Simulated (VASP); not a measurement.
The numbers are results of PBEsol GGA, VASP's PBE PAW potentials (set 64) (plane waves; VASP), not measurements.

VASP input:

File POSCAR:
```
Cd
1.0
  2.9672193587   0.0000000000   0.0000000000
 -1.4836096794   2.5696876361   0.0000000000
  0.0000000000   0.0000000000   5.5032259939
Cd
2
direct
  0.6666670000   0.3333330000   0.7500000000
  0.3333330000   0.6666670000   0.2500000000
```

**KPOINTS**
```
Automatic mesh
0
Gamma
16 16 8
0 0 0
```

**INCAR**
```
! general
SYSTEM  = Cd
PREC    = Normal
ENCUT   = 400
LREAL   = .False.
LASPH   = .True.   ! aspherical one-centre terms

! electronic loop
EDIFF   = 1E-5   ! SCF stop (eV)
NELM    = 100   ! most electronic steps
NELMIN  = 4
ALGO    = Fast   ! Davidson, then RMM-DIIS
LMAXMIX = 4

! smearing
ISMEAR  = 1   ! Methfessel-Paxton
SIGMA   = 0.1

! functional
GGA     = PS

! ions
IBRION  = 2   ! conjugate gradients
NSW     = 20
ISIF    = 2   ! forces and stress, cell fixed
EDIFFG  = -0.03   ! ionic stop

! output
LWAVE   = .False.
LCHARG  = .False.
```

POTCAR, in this order: Cd (PBE.64 set). Program: vasp_std.

The resulting files:

### OUTCAR
```
 ion  position               nearest neighbor table
   1  0.667  0.333  0.750-   2 3.24   2 3.24   2 3.24   2 3.24   2 3.24   2 3.24
   2  0.333  0.667  0.250-   1 3.24   1 3.24   1 3.24   1 3.24   1 3.24   1 3.24
  LATTYP: Found a hexagonal cell.
 ALAT       =     2.9672193587
 C/A-ratio  =     1.8546744708
 Subroutine PRICEL returns:
 Original cell was already a primitive cell.
 Subroutine GETGRP returns: Found 24 space group operations
The static configuration has the point symmetry D_3d.
 The point group associated with its full space group is D_6h.
The dynamic configuration has the point symmetry D_3d.
 Subroutine INISYM returns: Found 24 space group operations
 Subroutine IBZKPT returns following result:
 Found    150 irreducible k-points:

 Following reciprocal coordinates:
            Coordinates               Weight
  0.000000  0.000000  0.000000      1.000000
  0.062500 -0.000000  0.000000      6.000000
  0.125000 -0.000000  0.000000      6.000000
  0.187500  0.000000  0.000000      6.000000
  0.250000 -0.000000  0.000000      6.000000
  0.312500 -0.000000  0.000000      6.000000
  0.375000  0.000000  0.000000      6.000000
...
```

**OSZICAR**
```
       N       E                     dE             d eps       ncg     rms          rms(c)
DAV:   1     0.142678957499E+03    0.14268E+03   -0.11731E+04  4824   0.124E+03
DAV:   2     0.182845120255E+00   -0.14250E+03   -0.13990E+03  4968   0.344E+02
DAV:   3    -0.259080401753E+01   -0.27736E+01   -0.27710E+01  6008   0.579E+01
DAV:   4    -0.259367371578E+01   -0.28697E-02   -0.28696E-02  5656   0.158E+00
DAV:   5    -0.259368127617E+01   -0.75604E-05   -0.75603E-05  5928   0.774E-02    0.480E+00
RMM:   6    -0.242263503029E+01    0.17105E+00   -0.45352E-01  4800   0.716E+00    0.379E+00
RMM:   7    -0.240955072930E+01    0.13084E-01   -0.42413E-02  4800   0.151E+00    0.198E+00
RMM:   8    -0.240762004330E+01    0.19307E-02   -0.50810E-03  4800   0.112E+00    0.122E-01
RMM:   9    -0.240763965759E+01   -0.19614E-04   -0.53842E-04  4800   0.233E-01    0.338E-02
RMM:  10    -0.240766138461E+01   -0.21727E-04   -0.11115E-04  4800   0.157E-01    0.297E-02
RMM:  11    -0.240765817460E+01    0.32100E-05   -0.18861E-05  2730   0.455E-02
   1 F= -.24076582E+01 E0= -.24076514E+01  d E =-.240766E+01
```

### OUTCAR
```
------------------------ aborting loop because EDIFF is reached ----------------------------------------
  FORCE on cell =-STRESS in cart. coord.  units (eV):
  Direction    XX          YY          ZZ          XY          YZ          ZX
  --------------------------------------------------------------------------------------
  Total       -0.1433444     -0.1433445     -0.2860437      0.0000000      0.0000000      0.0000000
  in kB       -5.4732348     -5.4732361    -10.9218374      0.0000000      0.0000000      0.0000000
  external PRESSURE =      -7.2894361 kB  Pullay stress =       0.0000000 kB
  volume of cell :       41.96
      direct lattice vectors                 reciprocal lattice vectors
     2.967219359  0.000000000  0.000000000     0.337015865  0.194576178  0.000000000
    -1.483609679  2.569687636  0.000000000     0.000000000  0.389152357  0.000000000
     0.000000000  0.000000000  5.503225994     0.000000000  0.000000000  0.181711600
 POSITION                                       TOTAL-FORCE (eV/Angst)
 -----------------------------------------------------------------------------------
      1.48361      0.85656      4.12742        -0.000000     -0.000000      0.000000
     -0.00000      1.71313      1.37581         0.000000      0.000000      0.000000
 -----------------------------------------------------------------------------------
    total drift:                               -0.000157      0.000106      0.000002
  FREE ENERGIE OF THE ION-ELECTRON SYSTEM (eV)
  ---------------------------------------------------
  free  energy   TOTEN  =        -2.4076581746 eV

  energy  without entropy=       -2.4076377719  energy(sigma->0) =       -2.40765137

 reached required accuracy - stopping structural energy minimisation
```
(Selected blocks of OUTCAR.)

The compound is Cd in the hcp structure. The cell is held fixed and isn't at equilibrium at these settings: the forces vanish by symmetry, but the stress doesn't, and the negative pressure means that the cell would shrink if it were let go.
